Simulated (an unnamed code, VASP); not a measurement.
**Cross-check of InAs between VASP and the unnamed code**

Aim: how closely do two programs agree when they are given the same cell, functional and k mesh? The cell is generated by rule, not measured, and may not be a known phase. The cell is taken from a series of runs on this material, whose earlier steps may have relaxed, scaled, displaced or heated it; both programs get it as it stands.

Program: the unnamed code. Level of theory: plane waves, with VASP 6.6.1 beside it; r2SCAN. Results are calculated unless marked as measured.

## Step 1: The structure

Symmetry: P6_3/mmc, No. 194, hexagonal system. The conventional cell has a = 4.600 Å, b = 4.600 Å, c = 6.015 Å, α = 90.00°, β = 90.00°, γ = 120.00°. In has 5 As at 2.66 to 3.01 Å nearest. As has 5 In at 2.66 to 3.01 Å nearest. Farther neighbours are not listed.

Coordinates:

```xyz
4
Lattice="4.5995 0.0000 0.0000 -2.2998 3.9833 0.0000 0.0000 0.0000 6.0147" Properties=species:S:1:pos:R:3 pbc="T T T"
In    0.0000    2.6555    1.5037
In    2.2998    1.3278    4.5110
As    2.2998    1.3278    1.5037
As    0.0000    2.6555    4.5110
```

## Step 2: VASP: relaxation of cell and atoms, r2SCAN

The relaxed volume is the usual yardstick between codes: in a stiff, nearly cubic crystal its relative difference is about their pressure difference at one cell divided by the bulk modulus.

Lines of VASP's logs that name or quote its potential files are left out.

INCAR

```
SYSTEM = InAs
PREC = Accurate
ENCUT = 550
EDIFF = 1E-07
NELM = 120
ISMEAR = 1
SIGMA = 0.2
LREAL = .FALSE.
ALGO = Normal
METAGGA = R2SCAN
LASPH = .TRUE.
NBANDS = 24
LORBIT = 11
LWAVE = .FALSE.
LCHARG = .FALSE.
ISIF = 3
IBRION = 2
NSW = 80
EDIFFG = -0.005
GGA_COMPAT = .FALSE.
NELMIN = 4
LMIXTAU = .TRUE.
KPAR = 2
```

POSCAR

```
InAs
1.0
    4.5995090000      0.0000000000      0.0000000000
   -2.2997540000      3.9832910000      0.0000000000
    0.0000000000      0.0000000000      6.0147210000
In As
2 2
Direct
    0.3333333445      0.6666668340      0.2499999584
    0.6666665636      0.3333334170      0.7500000416
    0.6666665636      0.3333334170      0.2499999584
    0.3333333445      0.6666668340      0.7500000416
```

KPOINTS

```
Automatic mesh
0
Gamma
12 12 6
0 0 0
```

Potentials, in the order of the species: In_d and As (PBE family, release 64).

On the command line:

```sh
mpirun -np 2 vasp_std
```

Numbers of over 12 decimals in the logs are rounded to 6 here.

What it wrote:

```text
[banner, memory and clock lines left out]
running    2 mpi-ranks, on    1 nodes
 distrk:  each k-point on    1 cores,    2 groups
 distr:  one band on    1 cores,    1 groups

 POSCAR found type information on POSCAR InAs
 POSCAR found :  2 types and       4 ions
|                                                                             |
|               ----> ADVICE to this user running VASP <----                  |
|                                                                             |
|     You enforced a specific xc type in the INCAR file but a different       |
|     [... a line on the potential file left out ...]
|     I HOPE YOU KNOW WHAT YOU ARE DOING!                                     |
|                                                                             |

 LDA part: xc-table for (None), standard interpolation
 POSCAR, INCAR and KPOINTS ok, starting setup
 FFT: planning ... GRIDC
 FFT: planning ... GRID_SOFT
 FFT: planning ... GRID
 WAVECAR not read
 entering main loop
       N       E                     dE             d eps       ncg     rms          rms(c)
DAV:   1     0.240905776456E+03    0.24091E+03   -0.17845E+04  3648   0.179E+03
DAV:   2    -0.522376472167E+02   -0.29314E+03   -0.28679E+03  3696   0.415E+02
DAV:   3    -0.809032201725E+02   -0.28666E+02   -0.28284E+02  4752   0.144E+02
DAV:   4    -0.818963729254E+02   -0.99315E+00   -0.99181E+00  4144   0.294E+01
DAV:   5    -0.819494937170E+02   -0.53121E-01   -0.53117E-01  6344   0.589E+00    0.785E+00
DAV:   6    -0.773380123877E+02    0.46115E+01   -0.39746E+00  4560   0.381E+01    0.404E+00
DAV:   7    -0.740447908222E+02    0.32932E+01   -0.10696E+00  3848   0.100E+01    0.166E+00
DAV:   8    -0.748655920362E+02   -0.82080E+00   -0.14066E+00  3736   0.837E+00    0.163E+00
DAV:   9    -0.749037010065E+02   -0.38109E-01   -0.88831E-02  4488   0.236E+00    0.103E+00
DAV:  10    -0.749741450245E+02   -0.70444E-01   -0.68090E-02  3936   0.221E+00    0.586E-01
DAV:  11    -0.750388969716E+02   -0.64752E-01   -0.73092E-02  3688   0.198E+00    0.189E-01
DAV:  12    -0.750385950105E+02    0.30196E-03   -0.59817E-03  4128   0.613E-01    0.345E-01
DAV:  13    -0.750317176032E+02    0.68774E-02   -0.60409E-03  3944   0.640E-01    0.399E-01
DAV:  14    -0.750378134123E+02   -0.60958E-02   -0.83315E-03  3744   0.618E-01    0.602E-02
DAV:  15    -0.750412364244E+02   -0.34230E-02   -0.13491E-03  3880   0.326E-01    0.750E-02
DAV:  16    -0.750416653863E+02   -0.42896E-03   -0.33428E-04  4344   0.164E-01    0.279E-02
DAV:  17    -0.750416159989E+02    0.49387E-04   -0.10594E-04  4632   0.115E-01    0.174E-02
DAV:  18    -0.750416395872E+02   -0.23588E-04   -0.14463E-05  4024   0.276E-02    0.153E-02
DAV:  19    -0.750416473429E+02   -0.77557E-05   -0.66995E-06  4912   0.282E-02    0.107E-02
DAV:  20    -0.750416846034E+02   -0.37261E-04   -0.55348E-05  3896   0.623E-02    0.321E-03
DAV:  21    -0.750416864270E+02   -0.18236E-05   -0.65461E-06  4936   0.163E-02    0.399E-03
DAV:  22    -0.750416864854E+02   -0.58356E-07   -0.20627E-07  3616   0.325E-03
   1 F= -.75041686E+02 E0= -.75041740E+02  d E =-.750417E+02
 curvature:   0.00 expect dE= 0.000E+00 dE for cont linesearch  0.000E+00
 trial: gam= 0.00000 g(F)=  0.201E-40 g(S)=  0.396E-04 ort = 0.000E+00 (trialstep = 0.100E+01)
 search vector abs. value=  0.396E-04
 bond charge predicted
       N       E                     dE             d eps       ncg     rms          rms(c)
DAV:   1    -0.750421028104E+02   -0.41638E-03   -0.11514E-02  4648   0.175E+00    0.130E-01
DAV:   2    -0.750417590611E+02    0.34375E-03   -0.83410E-04  4664   0.536E-01    0.485E-02
DAV:   3    -0.750416788277E+02    0.80233E-04   -0.19581E-04  4848   0.235E-01    0.160E-02
DAV:   4    -0.750417019655E+02   -0.23138E-04   -0.31520E-05  3904   0.446E-02    0.166E-02
DAV:   5    -0.750416958854E+02    0.60801E-05   -0.58803E-06  3776   0.218E-02    0.139E-02
DAV:   6    -0.750416977280E+02   -0.18426E-05   -0.66710E-06  3712   0.253E-02    0.617E-03
DAV:   7    -0.750416977603E+02   -0.32367E-07   -0.28561E-06  3920   0.110E-02    0.393E-03
DAV:   8    -0.750416966752E+02    0.10851E-05   -0.23791E-07  3752   0.456E-03    0.812E-03
DAV:   9    -0.750416972373E+02   -0.56214E-06   -0.16276E-07  2968   0.350E-03    0.147E-03
DAV:  10    -0.750416978925E+02   -0.65517E-06   -0.41182E-08  2056   0.186E-03    0.268E-03
DAV:  11    -0.750416978811E+02    0.11430E-07   -0.12356E-08  1960   0.990E-04
   2 F= -.75041698E+02 E0= -.75041752E+02  d E =-.113957E-04
 trial-energy change:   -0.000011  1 .order   -0.000015   -0.000040    0.000010
 step:   0.7137(harm=  0.7970)  dis= 0.00000  next Energy=   -75.041699 (dE=-0.129E-04)
 reached required accuracy - stopping structural energy minimisation
```

From OUTCAR (step 2):

```text
ion  position               nearest neighbor table
   1  0.333  0.667  0.250-   3 2.66   3 2.66   3 2.66   4 3.01   4 3.01   2 4.01   2 4.01   2 4.01
                             2 4.01   2 4.01   2 4.01
   2  0.667  0.333  0.750-   4 2.66   4 2.66   4 2.66   3 3.01   3 3.01   1 4.01   1 4.01   1 4.01
                             1 4.01   1 4.01   1 4.01
   3  0.667  0.333  0.250-   1 2.66   1 2.66   1 2.66   2 3.01   2 3.01
   4  0.333  0.667  0.750-   2 2.66   2 2.66   2 2.66   1 3.01   1 3.01

  LATTYP: Found a hexagonal cell.
 ALAT       =     4.5995090000
 C/A-ratio  =     1.3076876249

 Subroutine GETGRP returns: Found 24 space group operations
 (whereof 12 operations were pure point group operations)

The static configuration has the point symmetry D_3d.
 The point group associated with its full space group is D_6h.

 Found     76 irreducible k-points:

   k-points           NKPTS =     76   k-points in BZ     NKDIM =     76   number of bands    NBANDS=     24

   dimension x,y,z NGX =    36 NGY =   36 NGZ =   48
   dimension x,y,z NGXF=    72 NGYF=   72 NGZF=   96

   ENCUT  =  550.0 eV  40.42 Ry    6.36 a.u.   8.80  8.80 11.50*2*pi/ulx,y,z

   NELECT =      36.0000    total number of electrons

 k-points in reciprocal lattice and weights: Automatic mesh
   0.00000000  0.00000000  0.00000000       0.001
   0.08333333  0.00000000  0.00000000       0.007
   0.16666667  0.00000000  0.00000000       0.007
   0.25000000  0.00000000  0.00000000       0.007
   0.33333333  0.00000000  0.00000000       0.007
   0.41666667  0.00000000  0.00000000       0.007
   0.50000000  0.00000000  0.00000000       0.003
   0.08333333  0.08333333  0.00000000       0.007
   0.16666667  0.08333333  0.00000000       0.014
[...]
0.33333333  0.25000000  0.50000000       0.014
   0.33333333  0.33333333  0.50000000       0.002

 average (electrostatic) potential at core
       1-102.3131       2-102.3131       3 -54.0063       4 -54.0063

 E-fermi :   4.5125

 k-point     1 :       0.0000    0.0000    0.0000
  band No.  band energies     occupation
    ...
     15       2.4429      2.00000
     16       2.4429      2.00000
     17       4.0035      2.00189
     18       4.0035      2.00189
     19       4.3431      2.00206
     20       4.7531     -0.07077
     21       7.7594     -0.00000
     22       7.7595     -0.00000
     23       9.8055      0.00000
     24       9.8055      0.00000

 k-point     2 :       0.0833    0.0000    0.0000
  band No.  band energies     occupation
    ...
     14       1.3501      2.00000
     15       2.3322      2.00000
     16       3.0901      2.00000
     17       3.4260      2.00000
     18       3.9434      2.00043
     19       4.6552      0.07104
     20       5.2209     -0.00001
     21       7.6092     -0.00000
     22       7.9561     -0.00000
     23       9.7710      0.00000
    ...

 k-point     3 :       0.1667    0.0000    0.0000
  band No.  band energies     occupation
    ...
     15       2.0656      2.00000
     16       2.0926      2.00000
     17       3.7738      2.00000
     18       4.2408      2.06637
     19       4.3740      1.91437
     20       6.1156     -0.00000
     21       7.5126     -0.00000
     22       8.5204      0.00000
     23       9.7972      0.00000
     24      10.6099      0.00000

  Total       -0.0180859     -0.0180859      0.0026819     -0.0000000      0.0000000      0.0000000
  in kB       -0.2626499     -0.2626499      0.0389475     -0.0000000      0.0000000      0.0000000
  external PRESSURE =      -0.1621174 kB  Pullay stress =       0.0000000 kB

  energy-cutoff  :      550.00
  volume of cell :      110.32
      direct lattice vectors                 reciprocal lattice vectors
     4.600972409  0.000000000  0.000000000     0.217345359  0.125484394  0.000000000
    -2.300485704  3.984558348  0.000000000    -0.000000000  0.250968843  0.000000000
     0.000000000  0.000000000  6.017879218     0.000000000 -0.000000000  0.166171497

 POSITION                                       TOTAL-FORCE (eV/Angst)
 -----------------------------------------------------------------------------------
     -0.00000      2.65637      1.50447         0.000000      0.000000      0.000000
      2.30049      1.32819      4.51341        -0.000000     -0.000000      0.000000
      2.30049      1.32819      1.50447         0.000000      0.000000     -0.000000
     -0.00000      2.65637      4.51341        -0.000000     -0.000000      0.000000
 -----------------------------------------------------------------------------------
    total drift:                                0.000398     -0.000360      0.000088

  FREE ENERGIE OF THE ION-ELECTRON SYSTEM (eV)
  ---------------------------------------------------
  free  energy   TOTEN  =       -75.0416978811 eV

  energy  without entropy=      -75.0418591566  energy(sigma->0) =      -75.04175164

 reached required accuracy - stopping structural energy minimisation

 total charge
# of ion       s       p       d       tot
------------------------------------------
    1        0.839   0.638   9.893  11.370
    2        0.839   0.638   9.893  11.370
    3        1.234   1.571   0.020   2.825
    4        1.234   1.571   0.020   2.825
--------------------------------------------------
tot          4.146   4.419  19.826  28.391

[... 3 further parts left out ...]
```

CONTCAR:

```
InAs
   1.00000000000000
     4.6009724086924724    0.0000000001836934    0.0000000000000000
    -2.3004857040280702    3.9845583484020906    0.0000000000000000
     0.0000000000000000    0.0000000000000000    6.0178792175553628
  In              As
     2     2
Direct
     0.3333333444999980    0.6666668339999973    0.2499999583999966
     0.6666665636000033    0.3333334169999986    0.7500000416000034
     0.6666665636000033    0.3333334169999986    0.2499999583999966
     0.3333333444999980    0.6666668339999973    0.7500000416000034
```

The run keeps the 24 symmetry operations of its start, so it cannot find a distortion of lower symmetry.

[end of part 1 of 2]

[Lines on the potential files, build, host, timing and source positions are cut from VASP's logs without a mark.]

[Logs are printed without paths, hosts, clocks, repeated set-up lines and the standing remarks that a program may print on its own settings, such as how far it seeks lower states.]

[Hosts, paths, dates, database ids (printed as entryN), source tags and the programs' standing remarks are cut or masked in the printed files.]

[VASP runs that did not converge can be left out without a line of their own.]
